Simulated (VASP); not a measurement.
Level of theory: HSE06 screened hybrid, VASP's PBE PAW potentials (set 64) (plane waves; VASP).

The input files of a VASP run:

**INCAR**
```
LMAXMIX=4
GGA=PE   ! PBE
NELMIN=4
LREAL=Auto
ISYM=0
LASPH=.True.
EDIFF=1E-5
ISMEAR=0
LCHARG=.False.
ENCUT=400   ! plane-wave cut-off (eV)
AEXX=0.25
SIGMA=0.05
LHFCALC=.True.
NELM=50
ISIF=0
SYSTEM=Ga32As31
ISPIN=2
PRECFOCK=Fast
NELECT=249.0
HFSCREEN=0.2
LWAVE=.False.
NUPDOWN=3
ALGO=Normal
LORBIT=10
PREC=Normal
MAGMOM=63*0.0476
```

KPOINTS:
```
kpoints
0
Gamma
  1 1 1
```

**POSCAR**
```
Ga32As31
11.522210
  1.0000000366   0.0000000000   0.0000000000
  0.0000000000   1.0000000366   0.0000000000
  0.0000000000   0.0000000000   1.0000000366
Ga As
32 31
Cartesian
  0.4991734934   0.0006913438   0.0004445777
  0.7500460502   0.2503416573   0.9990865249
  0.7503954106   0.9987072235   0.2500304494
  0.0003289659   0.9997471604   0.9995147991
  0.2508125976   0.2492395809   0.0005144403
  0.5001505140   0.4999334424   0.9989306306
  0.7509048697   0.7496048364   0.0006714122
  0.2504776472   0.0007061373   0.2492979036
  0.4965780732   0.2461885087   0.2467050695
  0.7529810748   0.5031898336   0.2474767438
  0.5002042141   0.9989640278   0.5006804800
  0.7528247060   0.2483071456   0.5017197376
  0.7505886634   0.0013354512   0.7494248757
  0.9994250915   0.5006851316   0.0008504220
  0.2495694561   0.7502685717   0.9995942285
  0.0014045754   0.2498334779   0.2497340608
  0.2486640172   0.5001348346   0.2500046044
  0.4998520055   0.7516835721   0.2497671957
  0.9994824126   0.0009005714   0.5009758054
  0.2486283392   0.2501793370   0.5003918667
  0.4963835585   0.5038951472   0.5038240580
  0.7504496314   0.7517641700   0.5004444792
  0.2497277526   0.9997165258   0.7506024799
  0.5002732990   0.2499060590   0.7512432340
  0.7503820987   0.5001181948   0.7513382123
  0.9995943205   0.7494390638   0.2491599279
  0.0015114993   0.5004741639   0.5005923270
  0.2507683891   0.7498051862   0.5009359134
  0.9993416518   0.2491162374   0.7497831065
  0.2506837455   0.5009166563   0.7498707102
  0.4991220446   0.7495025040   0.7499660512
  0.0004230669   0.7504908222   0.7506186095
  0.6262754478   0.1254160753   0.1255859313
  0.8743722737   0.3740377680   0.1258725865
  0.8745683330   0.1256874871   0.3737506041
  0.1253122208   0.1248904873   0.1246723949
  0.3756636764   0.3760701106   0.1257522139
  0.6238673607   0.6244636985   0.1257051558
  0.8752528150   0.8748126397   0.1248557303
  0.3755385918   0.1255264818   0.3765451877
  0.8746115051   0.6246277108   0.3764173435
  0.6243098339   0.1263274287   0.6238855578
  0.8745924040   0.3761519490   0.6244543793
  0.8749215663   0.1250909015   0.8750846371
  0.1248305593   0.6250543885   0.1248387468
  0.3747259953   0.8753423238   0.1247147984
  0.1248785752   0.3750359905   0.3750868182
  0.3755263692   0.6245966418   0.3737060712
  0.6250148742   0.8751045112   0.3751212904
  0.1248407257   0.1249771837   0.6253659772
  0.3755922021   0.3738928875   0.6246758158
  0.6263182186   0.6246648970   0.6246663340
  0.8751954287   0.8756013020   0.6254655919
  0.3750439340   0.1249698483   0.8750758515
  0.6250797688   0.3750020301   0.8749958931
  0.8751899644   0.6250732552   0.8753543668
  0.1249216716   0.8750918626   0.3750784943
  0.1254839421   0.6253183857   0.6253673604
  0.3750496035   0.8748910424   0.6254015370
  0.1250075136   0.3749824720   0.8751438606
  0.3749994436   0.6249902941   0.8751256213
  0.6251085757   0.8752324510   0.8749832748
  0.1250365189   0.8750300757   0.8750607942
```

POTCAR, in this order: Ga As (PBE.64 set). Program: vasp_gam. Read from the step before: WAVECAR.

The run wrote:

### OUTCAR
```
 ion  position               nearest neighbor table
   1  0.499  0.001  0.000-  54 2.49  46 2.49  62 2.51  33 2.51
   2  0.750  0.250  0.999-  55 2.49  44 2.49  34 2.49  33 2.50
   3  0.750  0.999  0.250-  39 2.49  49 2.49  35 2.49  33 2.50
   4  0.000  1.000  1.000-  63 2.49  44 2.50  36 2.50  39 2.50
   5  0.251  0.249  0.001-  54 2.49  36 2.49  60 2.51  37 2.51
   6  0.500  0.500  0.999-  55 2.49  61 2.49  38 2.49  37 2.50
   7  0.751  0.750  0.001-  39 2.49  56 2.49  62 2.51  38 2.51
   8  0.250  0.001  0.249-  36 2.49  46 2.49  57 2.51  40 2.51
   9  0.497  0.246  0.247-  40 2.47  33 2.47  37 2.47
  10  0.753  0.503  0.247-  41 2.48  34 2.48  38 2.48
  11  0.500  0.999  0.501-  59 2.49  49 2.49  42 2.49  40 2.50
  12  0.753  0.248  0.502-  35 2.48  43 2.48  42 2.48
  13  0.751  0.001  0.749-  44 2.49  53 2.49  42 2.51  62 2.51
  14  0.999  0.501  0.001-  45 2.49  56 2.49  34 2.51  60 2.51
  15  0.250  0.750  1.000-  63 2.49  61 2.50  45 2.50  46 2.50
  16  0.001  0.250  0.250-  36 2.49  47 2.49  35 2.49  34 2.50
  17  0.249  0.500  0.250-  45 2.49  47 2.49  48 2.49  37 2.50
  18  0.500  0.752  0.250-  46 2.49  49 2.49  38 2.50  48 2.50
  19  0.999  0.001  0.501-  50 2.49  53 2.49  35 2.51  57 2.51
  20  0.249  0.250  0.500-  47 2.49  50 2.49  51 2.49  40 2.50
  21  0.496  0.504  0.504-  52 2.47  51 2.47  48 2.47
  22  0.750  0.752  0.500-  53 2.49  49 2.49  41 2.50  52 2.50
  23  0.250  1.000  0.751-  63 2.49  54 2.49  59 2.50  50 2.50
  24  0.500  0.250  0.751-  55 2.49  54 2.49  42 2.49  51 2.50
  25  0.750  0.500  0.751-  56 2.49  55 2.49  43 2.50  52 2.50
  26  1.000  0.749  0.249-  45 2.49  39 2.49  57 2.51  41 2.51
  27  0.002  0.500  0.501-  58 2.49  47 2.49  43 2.50  41 2.50
  28  0.251  0.750  0.501-  59 2.49  58 2.49  57 2.51  48 2.51
  29  0.999  0.249  0.750-  44 2.49  50 2.49  60 2.51  43 2.51
  30  0.251  0.501  0.750-  61 2.49  58 2.49  60 2.51  51 2.51
  31  0.499  0.750  0.750-  61 2.49  59 2.49  62 2.51  52 2.51
  32  0.000  0.750  0.751-  63 2.49  56 2.50  58 2.50  53 2.50
  33  0.626  0.125  0.126-   9 2.47   2 2.50   3 2.50   1 2.51
  34  0.874  0.374  0.126-  10 2.48   2 2.49  16 2.50  14 2.51
  35  0.875  0.126  0.374-  12 2.48   3 2.49  16 2.49  19 2.51
  36  0.125  0.125  0.125-  16 2.49   8 2.49   5 2.49   4 2.50
  37  0.376  0.376  0.126-   9 2.47   6 2.50  17 2.50   5 2.51
  38  0.624  0.624  0.126-  10 2.48   6 2.49  18 2.50   7 2.51
  39  0.875  0.875  0.125-   7 2.49   3 2.49  26 2.49   4 2.50
...
```

OSZICAR:
```
       N       E                     dE             d eps       ncg     rms          rms(c)
DAV:   1    -0.307137122636E+03   -0.30714E+03   -0.21340E+01   636   0.124E+01    0.133E+01
DAV:   2    -0.307266562297E+03   -0.12944E+00   -0.57393E-01   696   0.123E+00    0.886E+00
DAV:   3    -0.307222036753E+03    0.44526E-01   -0.35631E-02   732   0.332E-01    0.521E+00
DAV:   4    -0.307215550364E+03    0.64864E-02   -0.20956E-02   735   0.250E-01    0.296E+00
DAV:   5    -0.307213228011E+03    0.23224E-02   -0.10776E-02   729   0.177E-01    0.165E+00
DAV:   6    -0.307210668756E+03    0.25593E-02   -0.30542E-03   720   0.969E-02    0.913E-01
DAV:   7    -0.307209745126E+03    0.92363E-03   -0.68498E-04   735   0.483E-02    0.503E-01
DAV:   8    -0.307209448945E+03    0.29618E-03   -0.20408E-04   720   0.270E-02    0.275E-01
DAV:   9    -0.307209366515E+03    0.82430E-04   -0.72398E-05   708   0.156E-02    0.147E-01
DAV:  10    -0.307209348367E+03    0.18147E-04   -0.23120E-05   432   0.859E-03    0.814E-02
DAV:  11    -0.307209347839E+03    0.52852E-06   -0.14470E-05   384   0.633E-03
   1 F= -.30720935E+03 E0= -.30720896E+03  d E =-.776982E-03  mag=     3.0000
```

### OUTCAR
```
------------------------ aborting loop because EDIFF is reached ----------------------------------------
  volume of cell :     1529.70
      direct lattice vectors                 reciprocal lattice vectors
    11.522210422  0.000000000  0.000000000     0.086788903  0.000000000  0.000000000
     0.000000000 11.522210422  0.000000000     0.000000000  0.086788903  0.000000000
     0.000000000  0.000000000 11.522210422     0.000000000  0.000000000  0.086788903
  FREE ENERGIE OF THE ION-ELECTRON SYSTEM (eV)
  ---------------------------------------------------
  free  energy   TOTEN  =      -307.2093478390 eV

  energy  without entropy=     -307.2085708568  energy(sigma->0) =     -307.20895935

  exchange ACFDT corr.  =         0.00000000  see jH, gK, PRB 81, 115126

 total charge

# of ion       s       p       d       tot
------------------------------------------
    1        1.102   1.154   0.129   2.384
    2        1.104   1.166   0.131   2.401
    3        1.104   1.165   0.131   2.400
    4        1.101   1.162   0.131   2.394
    5        1.102   1.153   0.129   2.384
    6        1.104   1.165   0.131   2.400
    7        1.100   1.154   0.130   2.384
    8        1.102   1.152   0.129   2.382
    9        1.141   1.000   0.100   2.241
   10        1.139   0.994   0.100   2.234
   11        1.104   1.165   0.131   2.399
   12        1.140   0.993   0.099   2.232
   13        1.101   1.154   0.130   2.384
   14        1.100   1.156   0.130   2.387
   15        1.101   1.163   0.131   2.395
   16        1.103   1.166   0.132   2.401
   17        1.104   1.164   0.131   2.399
   18        1.103   1.165   0.131   2.399
   19        1.101   1.154   0.130   2.385
   20        1.104   1.165   0.131   2.400
   21        1.140   0.997   0.101   2.238
   22        1.104   1.164   0.131   2.399
   23        1.102   1.163   0.131   2.395
   24        1.103   1.167   0.132   2.401
   25        1.104   1.165   0.131   2.400
   26        1.101   1.155   0.129   2.385
   27        1.104   1.165   0.131   2.400
   28        1.100   1.154   0.130   2.384
   29        1.102   1.154   0.129   2.385
   30        1.100   1.156   0.130   2.386
   31        1.101   1.155   0.129   2.385
   32        1.101   1.163   0.131   2.394
   33        1.229   1.583   0.026   2.838
   34        1.227   1.587   0.026   2.840
   35        1.227   1.586   0.026   2.839
   36        1.224   1.598   0.025   2.847
   37        1.229   1.582   0.026   2.837
   38        1.227   1.585   0.026   2.839
   39        1.224   1.599   0.025   2.848
   40        1.229   1.583   0.026   2.837
   41        1.229   1.582   0.026   2.837
   42        1.227   1.586   0.026   2.839
   43        1.229   1.580   0.026   2.836
   44        1.224   1.599   0.025   2.848
   45        1.224   1.598   0.025   2.848
   46        1.224   1.597   0.025   2.847
   47        1.233   1.591   0.025   2.849
   48        1.227   1.586   0.026   2.839
   49        1.233   1.590   0.025   2.848
   50        1.224   1.598   0.025   2.848
   51        1.227   1.587   0.026   2.840
   52        1.229   1.582   0.026   2.837
   53        1.224   1.597   0.025   2.847
   54        1.224   1.598   0.025   2.848
   55        1.233   1.592   0.025   2.850
   56        1.224   1.597   0.025   2.847
   57        1.236   1.571   0.024   2.831
   58        1.224   1.597   0.025   2.847
   59        1.224   1.598   0.025   2.848
   60        1.237   1.569   0.024   2.830
   61        1.224   1.599   0.026   2.848
   62        1.236   1.570   0.024   2.831
   63        1.230   1.597   0.025   2.852
--------------------------------------------------
tot         73.486  85.732   4.840 164.058

 magnetization (x)

# of ion       s       p       d       tot
------------------------------------------
    1        0.000   0.007   0.005   0.013
    2        0.025   0.011   0.005   0.041
    3        0.025   0.012   0.005   0.042
    4        0.018   0.005   0.005   0.027
    5       -0.000   0.008   0.006   0.013
    6        0.024   0.011   0.005   0.041
    7        0.001   0.002   0.004   0.007
    8        0.000   0.007   0.005   0.013
    9        0.000   0.013   0.003   0.016
   10        0.005   0.024   0.002   0.031
   11        0.024   0.012   0.005   0.041
   12        0.004   0.021   0.002   0.026
   13        0.001   0.003   0.004   0.008
   14        0.001   0.002   0.004   0.007
   15        0.018   0.005   0.005   0.027
   16        0.024   0.010   0.005   0.039
   17        0.025   0.011   0.005   0.041
   18        0.024   0.010   0.005   0.039
   19        0.001   0.003   0.004   0.008
   20        0.025   0.011   0.005   0.041
   21        0.006   0.025   0.002   0.032
   22        0.025   0.011   0.006   0.042
...
```
(Selected blocks of OUTCAR.)

The cell is charged, with a uniform compensating background. The supercell is sampled at Γ alone, which is coarse: total energies, pressure and levels can be off, energies of defects by several tenths of an eV.

The cell is a supercell with a defect, built from GaAs (zinc blende): vac_As, charge +2. NUPDOWN=3 holds it in a high-spin state with three unpaired electrons. This is an excited state, not the ground state: the highest filled spin-up level (2.71 eV) lies above the lowest empty spin-down level (1.79 eV). The cell's shape comes from a PBE relaxation.
